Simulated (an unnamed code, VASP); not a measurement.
# YbGe2: VASP beside the unnamed code

Wanted: the spread between two codes on one cell, functional and k mesh. The cell is invented: As first built, before any earlier steps moved the atoms (in the runner's words): it takes the YbSi2 structure with some of its atoms replaced by other elements, volume scaled by an estimate. It may not be a known or stable phase. The cell is taken from a series of VASP runs on this material, whose earlier steps may have relaxed, scaled or displaced it; both programs get it as it stands. Other levels of theory on this material are compared in a session of their own.

Main program and level: unnamed code; plane waves, with VASP 6.6.1 beside it; band structure at RPBE with D4.

### 1. Set-up

The structure is hexagonal, space group P6/mmm (No. 191). The conventional cell has a = 4.304 Å, b = 4.304 Å, c = 3.967 Å, α = 90.00°, β = 90.00°, γ = 120.00°. Nearest to Yb lie 12 Ge at 3.18 Å. Nearest to Ge lie 3 Ge at 2.49 Å and 6 Yb at 3.18 Å. As first built, before any earlier steps moved the atoms (in the runner's words): sites of the YbSi2 structure (space group 191) filled with other elements, volume scaled by an estimate. Farther neighbours are not listed.

### 2. The unnamed code: band structure, RPBE with D4

The unnamed code runs on its default PAW (the set named soft_2) files.

With cell and atoms fixed, the geometry can't cause a difference; cores, projectors, grids and the points listed under the comparison can.

input.yaml reads:

```yaml
crystal:
  lattice:
    - [4.30445831, 5.51e-08, 0.0]
    - [-2.152228552, 3.727770358, 0.0]
    - [0.0, 0.0, 3.9669661297]
  atoms:
    - { symbol: Yb, position: [0.0, 0.0, 0.0], spin: 1.0 }
    - { symbol: Ge, position: [0.33333333, 0.66666667, 0.5] }
    - { symbol: Ge, position: [0.66666667, 0.33333333, 0.5] }
hamiltonian:
  xc: rpbe
  pseudopotentials: { kind: paw }
  dispersion: d4
magnetization:
  spin_polarized: true
kpoints:
  mp_grid: { grid: [5, 5, 5] }
  band_path:
    path:
      - [0.0, 0.0, 0.0]
      - [0.13333, 0.0, 0.0]
      - [0.3, 0.0, 0.0]
      - [0.46667, 0.0, 0.0]
      - [0.46667, 0.06667, 0.0]
      - [0.41111, 0.17778, 0.0]
      - [0.35556, 0.28889, 0.0]
      - [0.28889, 0.28889, 0.0]
      - [0.17778, 0.17778, 0.0]
      - [0.06667, 0.06667, 0.0]
      - [0.0, 0.0, 0.03333]
      - [0.0, 0.0, 0.2]
      - [0.0, 0.0, 0.36667]
      - [0.0, 0.0, 0.5]
      - [0.16667, 0.0, 0.5]
      - [0.3, 0.0, 0.5]
      - [0.46667, 0.0, 0.5]
      - [0.46667, 0.06667, 0.5]
      - [0.41111, 0.17778, 0.5]
      - [0.35556, 0.28889, 0.5]
      - [0.28889, 0.28889, 0.5]
      - [0.17778, 0.17778, 0.5]
      - [0.06667, 0.06667, 0.5]
      - [0.5, 0.0, 0.46667]
      - [0.5, 0.0, 0.3]
      - [0.5, 0.0, 0.13333]
      - [0.33333, 0.33333, 0.0]
      - [0.33333, 0.33333, 0.16667]
      - [0.33333, 0.33333, 0.33333]
      - [0.33333, 0.33333, 0.5]
    npoints: 1
scf:
  occupations: { method: fermi_dirac, width: 0.05 }
  n_extra_bands: 9
output:
  forces: true
  stress: true
  eigenvalues: true
```

The run is started by

```sh
> dft run input.yaml --threads 2 --pin off --max-ram 4608MiB --backend cpu --events-out ev --progress --plain --runs-dir out
```

Numbers of over 12 decimals in the logs are rounded to 6 here.

Log:

```text
Warning: the atoms were moved onto the symmetric positions of the space group found under crystal.symmetry.tolerance 1.0e-5 (fractional; no operation is sought that the atoms, as they stand in a round, miss by more than twice it, and no atom is moved by as much as it), and the run uses the moved positions. Before a round's move an operation carried an atom to 4.30e-8 Å from where it should land, the largest such dist [...]
Warning: where an SCF of this run starts from atoms to list the orders of its open shells, Yb (site 0, from 0) starts with 0.44 μB on its 4f shell and 0.44 μB on its 5d shell, in the place of the 1.00 μB that the deck gives it: its open shells can hold no more by Hund's first rule. To start from spheres of the given moment, type scf.initial_density.shell_occupations: []
scf.n_extra_bands = 9 over 26 filled bands (N_el = 52.0): the run solves 35 bands
Engine: dft, aarch64-unknown-linux-gnu
Pseudopotentials: kind: paw
Pseudopotential: Yb, paw, valence charge 24, recommended cutoff 420 eV (normal), Yb.paw
Pseudopotential: Ge, paw, valence charge 14, recommended cutoff 420 eV (normal), Ge.paw
Functional definition: RPBE
  parameter kappa = 0.804
  parameter beta = 0.066725
  exchange = rpbe_x(kappa = kappa, mu = beta*pi^2/3)
  correlation = pbe_c(beta = beta)
Crystal: 3 atoms, lattice volume = 63.654 Å³
Basis set: ecut = 420 eV, 1231 PW (Γ), exchange–correlation on 60×60×54 points (8 copies of the dense FFT grid, shifted against one another)
Bands: 35, of which v1, the nominal top of the filled ones, is band 26 counted from 1 (25 counted from 0)
Symmetry: 24 space group operations
Space group: P6/mmm (ITA 191), of the structure as read, at distance tolerance 4.0e-5 Å
Magnetic group: BNS 191.233 (UNI 1463), of the structure as read, at distance tolerance 4.0e-5 Å
k-points: 15 of 125
Non-local potential: Yb, projectors of the file, l = 0: 3, l = 1: 2, l = 2: 2, l = 3: 3
Non-local potential: Ge, projectors of the file, l = 0: 2, l = 1: 2, l = 2: 3, l = 3: 1
PAW form: soft (Blöchl's): semilocal exchange-correlation on the pseudo side does not see the compensation charge
PAW frozen core: Yb, regenerated for the run's functional, and the local potential with it (the file was generated under x = pbe(κ = 0.804, μ = 0.219515), c = pbe(β = 0.066725))
PAW frozen core: Ge, regenerated for the run's functional, and the local potential with it (the file was generated under x = pbe(κ = 0.804, μ = 0.219515), c = pbe(β = 0.066725))
PAW one-centre angular grid: Yb, 590 points (default); XC on 64 Gauss nodes
PAW one-centre angular grid: Ge, 590 points (default); XC on 64 Gauss nodes
Initial density: superposition of atomic densities (chi_scale 0.1, normalization cell)
Starting moments: Σ|m| = 1 μB on 1 of 3 sites
Initial wavefunctions: pseudopotential atomic-orbital guess
Functional: x = rpbe, c = pbe(β = 0.066725)
iter 1 solved again at ethr=9.00e-4 eV; its pass at ethr=3.10e-3 eV (dr2=4.68e-1 eV) is discarded
SCF iter   1: F=—  HF=-22411.486378 eV  |F-HF|=—  |Δ(HF+E_count)|=         —  Δρ=3.49e-2 (↑3.49e-2 ↓1.99e-2)  dr2=4.74e-1  dr2_m=3.69e-1  M=0.129 μB ∫|m|=0.142 μB  β_m=0.30  ethr=9.00e-4  ⟨swp⟩=1.5  Hψ=5353  notcnv=0
Mixer restart at iter 1: flushing history
preconditioner: auto → Resta (q_TF=auto, 2.638 Å⁻¹)  ε∞=4.2  [insulator: Δε(μ)=0.126 eV  Ē_g=18.308 eV  σ=0.050 eV  W_gap=0.50  n_scr=20 (ndim 8)  ℏωp=32.9 eV  f_vac=0.000  D(μ)=2.02/eV (n_scr^D=20)  ε∞_Penn≈4.2]
spin=Collinear: Resta preconditioning applied to the charge; magnetization (m = ρ↑ − ρ↓) channel mixes plain (no charge-response kernel on spin).
SCF iter   2: F=—  HF=-22411.429830 eV  |F-HF|=—  |Δ(HF+E_count)|=   5.65e-2  Δρ=2.18e-2 (↑2.18e-2 ↓1.92e-2)  dr2=1.75e-1  dr2_m=2.06e-1  M=0.095 μB ∫|m|=0.108 μB  β_m=0.59  ethr=9.00e-4  ⟨swp⟩=2.8  Hψ=1761  notcnv=0
preconditioner: auto → Kerker (q_TF=auto, 2.638 Å⁻¹)  [metal: Δε(μ)=0.095 eV  Ē_g=18.334 eV  σ=0.050 eV  W_gap=0.39  n_scr=20 (ndim 8)  ℏωp=32.9 eV  f_vac=0.000  D(μ)=1.90/eV (n_scr^D=20)]
spin=Collinear: Kerker preconditioning applied to the charge; magnetization (m = ρ↑ − ρ↓) channel mixes plain (no charge-response kernel on spin).
SCF iter   3: F=—  HF=-22411.662719 eV  |F-HF|=—  |Δ(HF+E_count)|=   2.33e-1  Δρ=1.49e-2 (↑1.49e-2 ↓6.66e-3)  dr2=2.45e-1  dr2_m=1.21e-2  M=0.029 μB ∫|m|=0.037 μB  β_m=0.46  ethr=3.37e-4  ⟨swp⟩=4.6  Hψ=2725  notcnv=0  defer=86
SCF iter   4: F=—  HF=-22411.439737 eV  |F-HF|=—  |Δ(HF+E_count)|=   2.23e-1  Δρ=3.40e-3 (↑3.40e-3 ↓2.48e-3)  dr2=1.67e-2  dr2_m=1.76e-4  M=0.006 μB ∫|m|=0.017 μB  β_m=0.73  ethr=3.37e-4  ⟨swp⟩=3.1  Hψ=2653  notcnv=0  defer=68
SCF iter   5: F=—  HF=-22411.456976 eV  |F-HF|=—  |Δ(HF+E_count)|=   1.72e-2  Δρ=2.56e-3 (↑1.51e-3 ↓2.56e-3)  dr2=9.55e-3  dr2_m=2.10e-4  M=0.004 μB ∫|m|=0.007 μB  β_m=0.85  ethr=3.20e-5  ⟨swp⟩=2.2  Hψ=2143  notcnv=0  defer=68
SCF iter   6: F=—  HF=-22411.466140 eV  |F-HF|=—  |Δ(HF+E_count)|=   9.16e-3  Δρ=9.51e-4 (↑6.72e-4 ↓9.51e-4)  dr2=2.36e-3  dr2_m=1.63e-5  M=-0.000 μB ∫|m|=0.001 μB  β_m=0.78  ethr=1.84e-5  ⟨swp⟩=2.1  Hψ=2033  notcnv=0  defer=68
SCF iter   7: F=—  HF=-22411.465933 eV  |F-HF|=—  |Δ(HF+E_count)|=   2.07e-4  Δρ=4.46e-4 (↑4.46e-4 ↓3.65e-4)  dr2=6.68e-4  dr2_m=1.34e-6  M=-0.000 μB ∫|m|=0.000 μB  β_m=0.79  ethr=4.54e-6  ⟨swp⟩=2.0  Hψ=2125  notcnv=0  defer=68
SCF iter   8: F=—  HF=-22411.466007 eV  |F-HF|=—  |Δ(HF+E_count)|=   7.39e-5  Δρ=9.85e-5 (↑9.85e-5 ↓8.70e-5)  dr2=1.97e-5  dr2_m=1.33e-7  M=0.000 μB ∫|m|=0.001 μB  β_m=0.89  ethr=1.28e-6  ⟨swp⟩=2.0  Hψ=1834  notcnv=0  defer=68
SCF iter   9: F=—  HF=-22411.466008 eV  |F-HF|=—  |Δ(HF+E_count)|=   1.00e-6  Δρ=3.30e-5 (↑2.14e-5 ↓3.30e-5)  dr2=2.22e-6  dr2_m=1.05e-7  M=-0.000 μB ∫|m|=0.000 μB  β_m=0.95  ethr=3.78e-8  ⟨swp⟩=2.5  Hψ=1867  notcnv=0  defer=68
SCF iter  10: F=—  HF=-22411.466010 eV  |F-HF|=—  |Δ(HF+E_count)|=   1.62e-6  Δρ=2.34e-5 (↑2.34e-5 ↓1.75e-5)  dr2=1.04e-6  dr2_m=5.59e-9  M=-0.000 μB ∫|m|=0.000 μB  β_m=0.97  ethr=4.27e-9  ⟨swp⟩=2.1  Hψ=1839  notcnv=0  defer=68
SCF iter  11: F=—  HF=-22411.466011 eV  |F-HF|=—  |Δ(HF+E_count)|=   1.15e-6  Δρ=3.15e-6 (↑3.00e-6 ↓3.15e-6)  dr2=3.43e-8  dr2_m=1.84e-10  M=0.000 μB ∫|m|=0.000 μB  β_m=0.99  ethr=2.00e-9  ⟨swp⟩=2.7  Hψ=1895  notcnv=0  defer=68
SCF iter  12: F=-22411.466011 eV  HF=-22411.466011 eV  |F-HF|=3.29e-9  |Δ(HF+E_count)|=   1.11e-8  Δρ=1.80e-6 (↑1.80e-6 ↓1.75e-6)  dr2=7.27e-9  dr2_m=1.82e-12  M=0.000 μB ∫|m|=0.000 μB  ethr=6.59e-11  ⟨swp⟩=8.6  Hψ=5217  notcnv=0
SCF 1 converged in 12 iterations: F = -22411.466011 eV  dr2 = 7.27e-9
  greatest PAW one-centre occupation: 0.998 electrons in one spin orbital (limit 2), on the Ge atom at site 2 (counted from 0), in its partial waves of l = 2
WARN: the starting moments were not kept: the SCF closed with an absolute magnetisation of 2.9e-6 μB, where they sum to 1 μB in size (1 site). That is at most 0.1 of that sum. Measured as dr2_m measures the in/out step, that magnetisation stands 2.1e-12 eV from none, at or under the dr2_threshold of 1.0e-7 eV: it is no larger than a step whose dr2_m would equal this threshold. The system may hold no moment; this SCF  [...]
NSCF: frozen V_eff on 30 k-points
SCF converged after 12 iterations
Magnetization: 0.0000 μB (26.0000 up, 26.0000 down)
Absolute magnetization: 0.0000 μB (∫|ρ↑−ρ↓|, with the PAW one-centre terms)
Spin contamination: 0.0000 ħ² per cell (⟨S²⟩ above its minimum at these occupations)
Per-site moments (μB) at R_I (Å): [(-2.2468185183417977e-7, 1.311615), (-1.1086545996572507e-7, 1.025137), (-1.1086545996572515e-7, 1.025137)]
Free energy (F): -22411.466011 eV
Harris-Foulkes:  -22411.466011 eV  (|F-HF|=3.29e-9)
Internal energy: -22411.453323 eV  (E = F + TS)
E sigma→0 (E₀):  -22411.459667 eV
Entropy (-TS):   -0.012687 eV (-4.229 meV/atom)
Fermi energy:    12.983001 eV
--- Per-component energies (eV) ---
  E_band       = -125.877866
  E_kinetic    = 581.910087
  E_local      = -10085.732272  (includes V_loc(G=0)·N_el)
  E_nonlocal   = 1378.017776
  E_hartree    = 4416.565228
  E_xc         = -318.187638
  E_vxc        = -336.596220  (∫ρ·V_xc dr)
  E_paw        = -11411.523915  (= ΣΔE_a)
  E_vpaw       = -496.601011  (= ΣTr[D̂ρ^β])
  E_aug_tail   = 0.000602  (compensation charges beyond the density's cutoff)
  E_ewald      = -6970.212916
  E_disp       = -1.780423  (pairwise vdW)
  E_core_change = -0.509852  (= ΣΔE_core)
  E_smearing   = -0.012687  (= −TS)
  E_closure    = -0.000000  (closes the sum)
  Σ components = -22411.466011   (vs F -22411.466011, Δ=0.00e0)
--- Forces (eV/Å), atoms counted from 1 ---
  atom   1  Yb     0.00000000    -0.00000000     0.00000000
  atom   2  Ge     0.00000000     0.00000000     0.00000000
  atom   3  Ge    -0.00000000    -0.00000000     0.00000000
  max |Σ_I F_I| component: 3.70e-17 eV/Å
--- Stress (GPa, compression-positive) ---
        0.414149       0.000000       0.000000
        0.000000       0.414149       0.000000
        0.000000       0.000000       0.385317
  P = ⅓ Tr σ = 0.4045 GPa (4.045 kbar)
--- Band table (eV; the first three rows and the last of 30) ---
  k-point 0 ↑: bands = [... 22 lower, 12.4382, 12.5057, 12.5739, 12.7169, 13.0064, 14.7335, 14.7335, 15.9652, ... 5 higher]
  k-point 1 ↑: bands = [... 22 lower, 12.4772, 12.4811, 12.5061, 12.5305, 13.8534, 13.8534, 14.7634, 16.9140, ... 5 higher]
  k-point 2 ↑: bands = [... 22 lower, 12.4627, 12.5066, 12.6155, 12.6155, 12.9961, 12.9961, 15.3009, 15.3009, ... 5 higher]
  k-point 14 ↓: bands = [... 22 lower, 12.4697, 12.4870, 12.4942, 12.4975, 13.9105, 15.3596, 16.8405, 17.7740, ... 5 higher]
```

Run time: 9.3 s. Hardware: 2 threads of Arm Neoverse N1, shared host; peak memory 0.36 GiB; 18 s of CPU time.

The column dr2 measures how far the density is from self-consistency, as an energy; F and HF (Harris–Foulkes) agree once it is small.

(Part 1 of 2 ends here.)

[Lines on the potential files, build, host, timing and source positions are cut from VASP's logs without a mark.]

[Logs are printed without paths, hosts, clocks, repeated set-up lines and the standing remarks that a program may print on its own settings, such as how far it seeks lower states.]

[Hosts, paths, dates, database ids (printed as entryN), source tags and the programs' standing remarks are cut or masked in the printed files.]
